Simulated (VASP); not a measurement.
# LiAuF3 (Pm-3m) in VASP: relaxation of cell and atoms with PBEsol

Aim: the relaxation of cell and atoms of LiAuF3 with PBEsol.

All numbers are computed with VASP 6.6.1; they aren't measurements. Logs are shortened: lines on timing, memory, paths and dates and some standing lists are left out, and cuts for length are marked.

### 1 The cell of the first run

It takes space group Pm-3m (No. 221, cubic). The conventional cell has a = 3.580 Å, b = 3.580 Å, c = 3.580 Å, α = 90.00°, β = 90.00°, γ = 90.00°. Within 3.3 Å of Li (site symmetry m-3m) lie 12 F at 2.53 Å and 8 Au at 3.10 Å. Au (site symmetry m-3m) has 6 F at 1.79 Å within 2.4 Å. Within 2.4 Å of F (site symmetry 4/mmm) lie 2 Au at 1.79 Å.

### 2 Relaxation of cell and atoms, PBEsol

INCAR

```
SYSTEM = LiAuF3
PREC = Accurate
ENCUT = 750
EDIFF = 1E-7
ISMEAR = 0
SIGMA = 0.05
LREAL = .FALSE.
LASPH = .TRUE.
NELM = 120
ALGO = Normal
ISIF = 3
LWAVE = .FALSE.
LCHARG = .FALSE.
GGA = PS
IBRION = 2
NSW = 80
EDIFFG = -0.02
GGA_COMPAT = .FALSE.
NELMIN = 4
```

KPOINTS

```
Automatic mesh
0
G
  6 6 6
  0 0 0
```

POSCAR

```
LiAuF3
1.0
    3.5800000000      0.0000000000      0.0000000000
    0.0000000000      3.5800000000      0.0000000000
    0.0000000000      0.0000000000      3.5800000000
Li Au F
1 1 3
Direct
    0.0000000000      0.0000000000      0.0000000000
    0.5000000000      0.5000000000      0.5000000000
    0.5000000000      0.5000000000      0.0000000000
    0.0000000000      0.5000000000      0.5000000000
    0.5000000000      0.0000000000      0.5000000000
```

Potentials or basis: VASP PAW PBE potentials, release 64 (Li_sv, Au_sv_GW, F).

The run is started by

```bash
> cat potpaw_PBE.64/Li_sv/POTCAR potpaw_PBE.64/Au_sv_GW/POTCAR potpaw_PBE.64/F/POTCAR > POTCAR
> mpirun -np 1 vasp_std > vasp.out
```

OUTCAR:

```text
SYSTEM = LiAuF3
   PREC = Accurate
   ENCUT = 750
   EDIFF = 1E-7
   ISMEAR = 0
   LREAL = .FALSE.
   LASPH = .TRUE.
   NELM = 120
   ISIF = 3
   GGA = PS
   IBRION = 2
   NSW = 80
   EDIFFG = -0.02
   NELMIN = 4

 ion  position               nearest neighbor table
   1  0.000  0.000  0.000-
   2  0.500  0.500  0.500-   3 1.79   4 1.79   5 1.79   3 1.79   5 1.79   4 1.79
   3  0.500  0.500  0.000-   2 1.79   2 1.79
   4  0.000  0.500  0.500-   2 1.79   2 1.79
   5  0.500  0.000  0.500-   2 1.79   2 1.79

  LATTYP: Found a simple cubic cell.
 ALAT       =     3.5800000000

  Lattice vectors:

 A1 = (   3.5800000000,   0.0000000000,   0.0000000000)
 A2 = (   0.0000000000,   3.5800000000,   0.0000000000)
 A3 = (   0.0000000000,   0.0000000000,   3.5800000000)

Analysis of symmetry for initial positions (statically):
=====================================================================
 Subroutine PRICEL returns:
 Original cell was already a primitive cell.

 Routine SETGRP: Setting up the symmetry group for a
 simple cubic supercell.

 Subroutine GETGRP returns: Found 48 space group operations
 (whereof 48 operations were pure point group operations)
 out of a pool of 48 trial point group operations.

The static configuration has the point symmetry O_h .

Analysis of symmetry for dynamics (positions and initial velocities):
=====================================================================
 Subroutine PRICEL returns:
 Original cell was already a primitive cell.

 Routine SETGRP: Setting up the symmetry group for a
 simple cubic supercell.

 Subroutine GETGRP returns: Found 48 space group operations
 (whereof 48 operations were pure point group operations)
 out of a pool of 48 trial point group operations.

The dynamic configuration has the point symmetry O_h .

 Subroutine INISYM returns: Found 48 space group operations
 (whereof 48 operations are pure point group operations),
 and found     1 'primitive' translations

----------------------------------------------------------------------------------------

                                     Primitive cell

  volume of cell :      45.8827

  direct lattice vectors                    reciprocal lattice vectors
     3.580000000  0.000000000  0.000000000     0.279329609  0.000000000  0.000000000
     0.000000000  3.580000000  0.000000000     0.000000000  0.279329609  0.000000000
     0.000000000  0.000000000  3.580000000     0.000000000  0.000000000  0.279329609

  length of vectors
     3.580000000  3.580000000  3.580000000     0.279329609  0.279329609  0.279329609

  position of ions in fractional coordinates (direct lattice)
     0.000000000  0.000000000  0.000000000
     0.500000000  0.500000000  0.500000000
     0.500000000  0.500000000  0.000000000
     0.000000000  0.500000000  0.500000000
     0.500000000  0.000000000  0.500000000

  ion indices of the primitive-cell ions
   primitive index   ion index
                 1           1
                 2           2
                 3           3
                 4           4
                 5           5

----------------------------------------------------------------------------------------

 KPOINTS: Automatic mesh

Automatic generation of k-mesh.
 Grid dimensions read from file:
 generate k-points for:    6    6    6

 Generating k-lattice:

  Cartesian coordinates                     Fractional coordinates (reciprocal lattice)
     0.046554935  0.000000000  0.000000000     0.166666667  0.000000000  0.000000000
     0.000000000  0.046554935  0.000000000     0.000000000  0.166666667  0.000000000
     0.000000000  0.000000000  0.046554935     0.000000000  0.000000000  0.166666667

  Length of vectors
     0.046554935  0.046554935  0.046554935

  Shift w.r.t. Gamma in fractional coordinates (k-lattice)
     0.000000000  0.000000000  0.000000000

 Subroutine IBZKPT returns following result:
 ===========================================

 Found     20 irreducible k-points:

 Following reciprocal coordinates:
            Coordinates               Weight
  0.000000  0.000000  0.000000      1.000000
  0.166667  0.000000  0.000000      6.000000
  0.333333  0.000000  0.000000      6.000000
  0.500000  0.000000  0.000000      3.000000
  0.166667  0.166667  0.000000     12.000000
  0.333333  0.166667  0.000000     24.000000
[... 12 lines left out ...]
  0.500000  0.500000  0.333333      6.000000
  0.500000  0.500000  0.500000      1.000000
   k-points           NKPTS =     20   k-points in BZ     NKDIM =     20   number of bands    NBANDS=     25
   number of dos      NEDOS =    301   number of ions     NIONS =      5
   total plane-waves  NPLWV =  32768
   dimension x,y,z NGX =    32 NGY =   32 NGZ =   32
   dimension x,y,z NGXF=    64 NGYF=   64 NGZF=   64
   ions per type =               1   1   3
   NGX,Y,Z   is equivalent  to a cutoff of  14.86, 14.86, 14.86 a.u.
   NGXF,Y,Z  is equivalent  to a cutoff of  29.72, 29.72, 29.72 a.u.
 SYSTEM =  LiAuF3
   PREC   = accura    normal or accurate (medium, high low for compatibility)
   ISTART =      0    job   : 0-new  1-cont  2-samecut
   ICHARG =      2    charge: 1-file 2-atom 10-const
   ISPIN  =      1    spin polarized calculation?
   LNONCOLLINEAR =      F non collinear calculations
   LSORBIT =      F    spin-orbit coupling
   LASPH  =      T    aspherical Exc in radial PAW
   ENCUT  =  750.0 eV  55.12 Ry    7.42 a.u.   7.99  7.99  7.99*2*pi/ulx,y,z
   NELM   =    120;   NELMIN=  4; NELMDL= -5     # of ELM steps
   EDIFF  = 0.1E-06   stopping-criterion for ELM
   LREAL  =      F    real-space projection
   EDIFFG = -.2E-01   stopping-criterion for IOM
   NSW    =     80    number of steps for IOM
   IBRION =      2    ionic relax: 0-MD 1-quasi-New 2-CG
   NFREE  =      1    steps in history (QN), initial steepest desc. (CG)
   ISIF   =      3    stress and relaxation
   ISYM   =      2    0-nonsym 1-usesym 2-fastsym
   POTIM  = 0.5000    time-step for ionic-motion
   TEBEG  =    0.0;   TEEND  =   0.0 temperature during run
   PSTRESS=    0.0 pullay stress
   NELECT =      43.0000    total number of electrons
   NUPDOWN=      -1.0000    fix difference up-down
   EMIN   =  10.00;   EMAX   =-10.00  energy-range for DOS
   EFERMI =   0.00;   METHOD = LEGACY
   ISMEAR =     0;   SIGMA  =   0.05  broadening in eV -4-tet -1-fermi 0-gaus
   EFERMI_NEDOS =   21; number of points for ismear=-14 and -15
   IALGO  =     38    algorithm
   IMIX   =      4    mixing-type and parameters
     AMIX     =   0.40;   BMIX     =  1.00
     AMIX_MAG =   1.60;   BMIX_MAG =  1.00
  volume/ion in A,a.u.               =       9.18        61.93
  Fermi-wavevector in a.u.,A,eV,Ry     =   1.602069  3.027472 34.921066  2.566626
  Thomas-Fermi vector in A             =   2.698948
   LORBIT       =      0    0 simple, 1 ext, 2 COOP (PROOUT), +10 PAW based schemes
   GGA     = PS    functional components
   LHFCALC =     F    Hartree Fock is set to
   AEXX    =    0.0000 exact exchange contribution
   IVDW    =     0    specifies the selected vdW correction
   LEPSILON=     F    determine dielectric tensor
   LRPA    =     F    only Hartree local field effects (RPA)
 conjugate gradient relaxation of ions
 non-spin polarized calculation
 Gauss-broadening in eV      SIGMA  =   0.05
  energy-cutoff  :      750.00
  volume of cell :       45.88
 maximum number of plane-waves:      2176
 NGX is ok and might be reduce to    32
   NGX = 15   NGY = 15   NGZ = 15

--------------------------------------- Ionic step        1  -------------------------------------------

 number of electron      42.9999973 magnetization

 Free energy of the ion-electron system (eV)
  ---------------------------------------------------
  ext. energy  EPLUGINS =         0.00000000
  ---------------------------------------------------
  free energy    TOTEN  =        -6.58818396 eV

  energy without entropy =       -6.58760538  energy(sigma->0) =       -6.58789467

 E-fermi :  10.2563     XC(G=0): -11.7671

 val. band max:       10.1926458824   @ k =   0.5000   0.1667   0.1667
 cond. band min:      10.3080277137   @ k =   0.3333   0.0000   0.0000
 fundamental gap:      0.1153818313
 Fermi energy:        10.2563087881

 k-point     1 :       0.0000    0.0000    0.0000
  band No.  band energies     occupation
      1     -98.2836      2.00000
      2     -49.9946      2.00000
      3     -49.9946      2.00000
      4     -49.9946      2.00000
      5     -39.7217      2.00000
      6     -20.5718      2.00000
[... 585 lines left out ...]
  energy  without entropy=       -6.5876053818  energy(sigma->0) =       -6.58789467

--------------------------------------- Ionic step        2  -------------------------------------------

 number of electron      42.9999873 magnetization

 E-fermi :  -3.2210     XC(G=0):  -6.2590

 val. band max:       -3.4492680867   @ k =   0.5000   0.1667   0.1667
 cond. band min:      -3.2202113818   @ k =   0.5000   0.3333   0.3333
 fundamental gap:      0.2290567049
 Fermi energy:        -3.2209632221

 k-point     1 :       0.0000    0.0000    0.0000
  band No.  band energies     occupation
      1    -106.9437      2.00000
      2     -58.2447      2.00000
      3     -58.2447      2.00000
      4     -58.2447      2.00000
      5     -49.8174      2.00000
      6     -23.0026      2.00000
[... 620 lines left out ...]
  FREE ENERGIE OF THE ION-ELECTRON SYSTEM (eV)
  ---------------------------------------------------
  free  energy   TOTEN  =       -17.4179734789 eV

  energy  without entropy=      -17.4098154946  energy(sigma->0) =      -17.41389449

[... ionic steps 4 to 18 ...]

--------------------------------------- Ionic step       19  -------------------------------------------

 number of electron      42.9999954 magnetization

------------------------ aborting loop because EDIFF is reached ----------------------------------------

  FORCE on cell =-STRESS in cart. coord.  units (eV):
  Direction    XX          YY          ZZ          XY          YZ          ZX
  --------------------------------------------------------------------------------------
  -------------------------------------------------------------------------------------
  Total        0.1313424      0.1313424      0.1313424      0.0000000      0.0000000     -0.0000000
  in kB        2.5613901      2.5613901      2.5613901      0.0000000      0.0000000     -0.0000000
  external PRESSURE =       2.5613901 kB  Pullay stress =       0.0000000 kB
[... 63 lines left out ...]
  energy  without entropy=      -17.4159168315  energy(sigma->0) =      -17.42003836

--------------------------------------- Ionic step       21  -------------------------------------------

 number of electron      42.9999955 magnetization

 Free energy of the ion-electron system (eV)
  ---------------------------------------------------
  ext. energy  EPLUGINS =         0.00000000
  ---------------------------------------------------
  free energy    TOTEN  =       -17.42422716 eV

  energy without entropy =      -17.41598498  energy(sigma->0) =      -17.42010607

 E-fermi :   1.6116     XC(G=0):  -8.5385

 val. band max:        1.1081446935   @ k =   0.5000   0.1667   0.1667
 cond. band min:       1.6126236604   @ k =   0.5000   0.3333   0.3333
 fundamental gap:      0.5044789669
 Fermi energy:         1.6115526314

 k-point     1 :       0.0000    0.0000    0.0000
  band No.  band energies     occupation
      1    -103.5513      2.00000
      2     -54.8815      2.00000
      3     -54.8815      2.00000
      4     -54.8815      2.00000
      5     -46.1383      2.00000
      6     -21.9351      2.00000
[... 581 lines left out ...]
  FREE ENERGIE OF THE ION-ELECTRON SYSTEM (eV)
  ---------------------------------------------------
  free  energy   TOTEN  =       -17.4242271557 eV

  energy  without entropy=      -17.4159849787  energy(sigma->0) =      -17.42010607

 reached required accuracy - stopping structural energy minimisation
```

Wall time 2.4 min (1 thread of Intel Xeon 6975P-C (Granite Rapids), shared host); peak memory 0.21 GiB.

What came out:

```
Free energy                           : -17.4242 eV
Relaxed volume                        : 16.45 Å³/atom
Relaxed cell                          : a = 4.349 Å, b = 4.349 Å, c = 4.349 Å, α = 90.00°, β = 90.00°, γ = 90.00°
Space group after relaxing (to 0.1 Å) : Pm-3m (No. 221)
Energy gained by relaxing             : 2167.2 meV/atom
Ionic steps                           : 21
Pressure after relaxing               : 0.2 GPa
Band gap on the k mesh                : zero (an odd number of electrons rules out a gap without spin polarisation)
```

The path:
```
step  energy change (eV)  largest force (eV/Å)  pressure (GPa)  volume (Å³)
   1              0.0000                0.0000          164.24        45.88
   2             -6.0642                0.0000          -20.51       140.99
   3            -10.8298                0.0000           -1.35        83.93
   4            -10.8352                0.0000           -0.55        83.02
   5            -10.8359                0.0000            0.27        82.13
   6            -10.8359                0.0000            0.28        82.13
   7            -10.8359                0.0000            0.28        82.13
   8            -10.8359                0.0000            0.28        82.13
   9            -10.8359                0.0000            0.28        82.13
  10            -10.8359                0.0000            0.28        82.13
  11            -10.8359                0.0000            0.28        82.13
  12            -10.8359                0.0000            0.28        82.13
  13            -10.8359                0.0000            0.28        82.13
  14            -10.8359                0.0000            0.28        82.13
  15            -10.8359                0.0000            0.28        82.13
  16            -10.8359                0.0000            0.28        82.13
  17            -10.8359                0.0000            0.27        82.14
  18            -10.8359                0.0000            0.27        82.14
  19            -10.8359                0.0000            0.26        82.16
  20            -10.8360                0.0000            0.23        82.18
  21            -10.8360                0.0000            0.18        82.23
```

Final structure:
```
CELL_PARAMETERS angstrom
4.34862 0.00000 0.00000
0.00000 4.34862 0.00000
0.00000 0.00000 4.34862
ATOMIC_POSITIONS crystal
Li 0.00000 0.00000 0.00000
Au 0.50000 0.50000 0.50000
F 0.50000 0.50000 0.00000
F 0.00000 0.50000 0.50000
F 0.50000 0.00000 0.50000
```

Levels at points of the mesh, in eV from the Fermi level:
```tsv
k point	band 19	band 20	band 21	band 22	band 23	band 24
(0.00, 0.00, 0.00)	-3.40	-3.40	-2.63	-2.63	0.01	4.70
(0.50, 0.00, 0.00)	-2.63	-2.30	-2.30	-1.30	2.87	3.51
(0.50, 0.50, 0.00)	-2.29	-2.04	-1.87	0.79	4.66	4.66
(0.50, 0.50, 0.50)	-1.87	-1.87	0.79	0.79	4.91	6.20
```

Caveat: the volume moved by over 15 % at a fixed basis, so the end points are rough; the PAW data sets were made with another functional, which shifts forces and pressure a little; spin-orbit coupling is left out, which moves the levels of the heavy elements; an odd number of electrons without spin polarisation forces a metal; a magnetic or distorted state may lie lower.
